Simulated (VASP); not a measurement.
OSZICAR of a VASP run on FeS$_{2}$ (atoms displaced from the space group 205 structure):

OSZICAR:
```
       N       E                     dE             d eps       ncg     rms          rms(c)
DAV:   1    -0.213072215257E+04   -0.21307E+04   -0.25286E+04   768   0.115E+03
DAV:   2    -0.268819097643E+04   -0.55747E+03   -0.53656E+03   808   0.342E+02
DAV:   3    -0.275824558627E+04   -0.70055E+02   -0.65562E+02  1056   0.126E+02
DAV:   4    -0.276194846395E+04   -0.37029E+01   -0.36604E+01   992   0.308E+01
DAV:   5    -0.103050485108E+03    0.26589E+04   -0.58423E+01   928   0.841E+01    0.342E+01
DAV:   6    -0.101757706818E+03    0.12928E+01   -0.77425E+00  1072   0.288E+01    0.199E+01
DAV:   7    -0.101636438728E+03    0.12127E+00   -0.15192E+00  1104   0.852E+00    0.117E+01
DAV:   8    -0.101441062919E+03    0.19538E+00   -0.66329E-01  1168   0.956E+00    0.728E+00
DAV:   9    -0.101397793825E+03    0.43269E-01   -0.14751E-01  1064   0.429E+00    0.405E+00
DAV:  10    -0.101386833664E+03    0.10960E-01   -0.50171E-02  1184   0.210E+00    0.232E+00
DAV:  11    -0.101380523644E+03    0.63100E-02   -0.15619E-02  1112   0.153E+00    0.141E+00
DAV:  12    -0.101379073499E+03    0.14501E-02   -0.27907E-03  1152   0.587E-01    0.817E-01
DAV:  13    -0.101378505283E+03    0.56822E-03   -0.12230E-03  1192   0.420E-01    0.467E-01
DAV:  14    -0.101378330914E+03    0.17437E-03   -0.29215E-04  1072   0.224E-01    0.278E-01
DAV:  15    -0.101378297221E+03    0.33693E-04   -0.86390E-05  1176   0.862E-02    0.159E-01
DAV:  16    -0.101378286974E+03    0.10247E-04   -0.31086E-05  1144   0.647E-02    0.883E-02
DAV:  17    -0.101378285477E+03    0.14976E-05   -0.71818E-06   960   0.270E-02    0.507E-02
DAV:  18    -0.101378285006E+03    0.47121E-06   -0.33880E-06   728   0.168E-02
   1 F= -.10137829E+03 E0= -.10137829E+03  d E =-.265636E-11
```

Which electronic solver shows in the log?

It is blocked Davidson (ALGO = Normal, or the opening steps of other solvers). The INCAR had ALGO = Normal.

How was spin treated?

Without spin polarisation: there is no mag entry.

Can the final energy be trusted as converged?

The calculation finished and met its thresholds. It stopped with EDIFF = 1E-6, NELM = 100 (PBE0 hybrid, plane waves, VASP's PBE PAW potentials (set 64)).

The structure comes from a computed database's FeS2 entry; how it stands against other phases isn't given here. The cell was not relaxed at this level, atoms are displaced from their ideal sites. The k-mesh is coarse (spacing up to 0.58 per Å, 2π included), so the numbers may not be converged in it. The run is not spin-polarised, so no magnetic state was tried.
